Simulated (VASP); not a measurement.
Computed with PBEsol GGA, VASP's PBE PAW potentials (set 64) (plane waves; VASP 6.6.1).

VASP ran on this input.

INCAR:
```
! general
SYSTEM  = SrHfO3
PREC    = Accurate
ENCUT   = 520   ! plane-wave cut-off (eV)
LREAL   = .FALSE.   ! projection in real space or not
LASPH   = .TRUE.

! electronic loop
EDIFF   = 1E-6   ! SCF stop (eV)
NELM    = 100
ALGO    = Normal   ! blocked Davidson
LMAXMIX = 6

! smearing
ISMEAR  = 0   ! Gaussian
SIGMA   = 0.05

! functional
GGA     = PS   ! PBEsol

! ions
IBRION  = 2
NSW     = 60   ! most ionic steps
ISIF    = 3
EDIFFG  = -0.02

! output
LWAVE   = .FALSE.
LCHARG  = .FALSE.
```

POSCAR:
```
SrHfO3
1
    4.0964791643     0.0000000000     0.0000000000
    0.0000000000     4.0964791643     0.0000000000
   -0.0000000000    -0.0000000000     4.0964791643
Sr Hf O
1 1 3
Direct
  0.5000000000   0.5000000000   0.5000000000
  0.0000000000   0.0000000000   0.0000000000
  0.0000000000   0.5000000000   0.0000000000
  0.5000000000   0.0000000000   0.0000000000
  0.0000000000   0.0000000000   0.5000000000
```

### KPOINTS
```
Automatic mesh
0
Gamma
5 5 5
0 0 0
```

POTCAR, in this order: Sr_sv Hf_pv O (PBE.64 set). Program: vasp_std.

Question: What does the run give for the energy per atom (σ→0)?

Answer: 
```yaml
energy per atom (σ→0): -9.025 eV/atom
```

### OSZICAR
```
...
DAV:   9    -0.451233031284E+02    0.79052E-02   -0.82247E-02   593   0.174E+00    0.184E+00
DAV:  10    -0.451224957393E+02    0.80739E-03   -0.82976E-03   574   0.604E-01    0.112E-01
DAV:  11    -0.451225322281E+02   -0.36489E-04   -0.48388E-04   609   0.154E-01    0.179E-01
DAV:  12    -0.451225344018E+02   -0.21737E-05   -0.19947E-04   673   0.963E-02    0.710E-02
DAV:  13    -0.451225365052E+02   -0.21034E-05   -0.18128E-05   621   0.262E-02    0.180E-02
DAV:  14    -0.451225350609E+02    0.14443E-05   -0.77453E-06   600   0.197E-02    0.310E-02
DAV:  15    -0.451225349026E+02    0.15831E-06   -0.11189E-06   429   0.761E-03
   1 F= -.45122535E+02 E0= -.45122535E+02  d E =-.451225E+02
```

The structure comes from a computed database's SrHfO3 entry (Pm-3m); how it stands against other phases isn't given here. It was relaxed first. The start is the result of an earlier pass.
